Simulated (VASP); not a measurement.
# InHClF: constrained RPA: how the levels kept from screening move one pair's Coulomb integrals

InHClF, molecule in box, 4 atoms in the cell. PBE, constrained RPA for the effective Coulomb interaction; PAW potentials F_GW, In_d_GW, Cl_GW, H_GW (PBE set).

Room added around the molecule (Å): 8; Target states: HOMO and LUMO; Empty bands asked for: 371; Cutoff of the response function (eV): 80.

## Input

INCAR.step1:
```
SYSTEM = InHClF
ALGO = Normal ; EDIFF = 1E-7
ENCUT = 490 ; GGA = PE
ISMEAR = -1 ; LASPH = .True.
LCHARG = .False. ; LWAVE = .True.
NELM = 150 ; PREC = Accurate
SIGMA = 0.02
```

INCAR.step2, as INCAR.step1 but for:
```
- NELM = 150
+ LOPTICS = .True.
+ NBANDS = 385
+ NELM = 40
+ NELMIN = 12
```

INCAR.step3:
```
SYSTEM = InHClF
ALGO = CRPA ; ENCUT = 490
ENCUTGW = 80 ; GGA = PE
ISMEAR = -1 ; LASPH = .True.
LCHARG = .False. ; LOCALIZED_BASIS = BLOCH
LWAVE = .False. ; NBANDS = 388
NTARGET_STATES = 14 15 ; PREC = Accurate
PRECFOCK = Fast ; SIGMA = 0.02
```

INCAR.step4, as INCAR.step3 but for:
```
+ NCRPA_BANDS = 14 15
```

INCAR.step5 to INCAR.step6 change the same tag again: NCRPA_BANDS = 13 14 15 16, 12 13 14 15 16 17.

KPOINTS:
```
k-points
0
Gamma
  1 1 1
```

POSCAR:
```
InHClF
1.0
   11.2400000000      0.0000000000      0.0000000000
    0.0000000000     10.6300000000      0.0000000000
    0.0000000000      0.0000000000     10.3300000000
F In Cl H
1 1 1 1
Direct
    0.3558585400      0.4820931300      0.6127057100
    0.4935898500      0.5122718700      0.5039545000
    0.6441414600      0.3764863600      0.5624056200
    0.4932162000      0.6235136400      0.3872942900
```

Commands (each step's output is kept before the next begins):
```
cat potpaw_PBE.64/F_GW/POTCAR potpaw_PBE.64/In_d_GW/POTCAR potpaw_PBE.64/Cl_GW/POTCAR potpaw_PBE.64/H_GW/POTCAR > POTCAR
cp INCAR.step1 INCAR
mpirun -np 4 vasp_std > vasp.out
cp INCAR.step2 INCAR
mpirun -np 4 vasp_std > vasp.out
cp INCAR.step3 INCAR
mpirun -np 4 vasp_std > vasp.out
rm WFULL*.tmp
cp INCAR.step4 INCAR
mpirun -np 4 vasp_std > vasp.out
rm WFULL*.tmp
cp INCAR.step5 INCAR
mpirun -np 4 vasp_std > vasp.out
rm WFULL*.tmp
cp INCAR.step6 INCAR
mpirun -np 4 vasp_std > vasp.out
```

## Result

- Smallest screened Coulomb mean in the table (eV): 6.71
- Largest (eV): 6.83

The same integrals with different levels kept from screening:

| Transitions left out of the screening | Number of target states | Screened Coulomb mean (eV) | Screened exchange between states (eV) | Bare exchange between states (eV) |
|---|---|---|---|---|
| nothing | 2 | 6.71 | 0.18 | 0.32 |
| HOMO and LUMO (bands 14 to 15) | 2 | 6.72 | 0.20 | 0.32 |
| HOMO-1 to LUMO+1 (bands 13 to 16) | 2 | 6.75 | 0.20 | 0.32 |
| HOMO-2 to LUMO+2 (bands 12 to 17) | 2 | 6.83 | 0.20 | 0.32 |

Target levels:

| Band | Energy (eV) | Occupation |
|---|---|---|
| 14 | -7.28 | 1.00 |
| 15 | -2.32 | 0.00 |

VASP 6.6.1 took 661 s on 4 cores (AMD EPYC 7R13 (Zen 3)), a shared host.
